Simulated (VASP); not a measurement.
Calculation: r2SCAN meta-GGA, VASP's PBE PAW potentials (set 64) (plane waves; VASP).

The input files of a VASP run:

File POSCAR:
```
MoS2
1
    1.5908531009     0.9184789949     6.4226868968
   -1.5908531009     0.9184789949     6.4226868968
   -0.0000000000    -1.8369590451     6.4226869042
Mo S
1 2
Direct
  0.9999846172   0.9999846172   0.9999846172
  0.7472432168   0.7472432168   0.7472432169
  0.5860721659   0.5860721659   0.5860721659
```

File KPOINTS:
```
Automatic
0
gamma
  7 7 7
```

**INCAR**
```
# general
SYSTEM   =  MoS2
PREC     =  Accurate
ENCUT    =  400
LREAL    =  .FALSE.
LASPH    =  .TRUE.

# electronic loop
EDIFF    =  1E-6
NELM     =  100
ALGO     =  Normal
LMAXMIX  =  4
LMIXTAU  =  .TRUE.

# smearing
ISMEAR   =  0
SIGMA    =  0.05

# functional
METAGGA  =  R2SCAN

# ions
IBRION   =  2
NSW      =  60
ISIF     =  3
EDIFFG   =  -0.02

# output
LWAVE    =  .FALSE.
LCHARG   =  .FALSE.
```

POTCAR, in this order: Mo_sv S (PBE.64 set). Program: vasp_std.

Predict the energy per atom (σ→0).

```
Quantity                         Value
---------------------  ---------------
energy per atom (σ→0)  -15.013 eV/atom
```

**OSZICAR**
```
...
DAV:   1    -0.450394713229E+02   -0.36547E-03   -0.11390E-02  1556   0.108E+00    0.211E-01
DAV:   2    -0.450392130985E+02    0.25822E-03   -0.14871E-03  1556   0.336E-01    0.527E-02
DAV:   3    -0.450391558908E+02    0.57208E-04   -0.29228E-04  1704   0.951E-02    0.278E-02
DAV:   4    -0.450391499705E+02    0.59203E-05   -0.57421E-05  1634   0.628E-02    0.135E-02
DAV:   5    -0.450391520039E+02   -0.20333E-05   -0.38707E-06  1540   0.196E-02    0.943E-03
DAV:   6    -0.450391537803E+02   -0.17764E-05   -0.38291E-06  1420   0.141E-02    0.300E-03
DAV:   7    -0.450391540292E+02   -0.24893E-06   -0.15901E-06   756   0.118E-02
   3 F= -.45039154E+02 E0= -.45039154E+02  d E =-.412364E-04
```

The structure is the 3R polytype of MoS2 (R3m), a known layered phase. No dispersion correction was used, so the layers come out too far apart. This run relaxes it. Symmetry was kept, so distortions that lower it aren't found. The start is the result of an earlier pass.
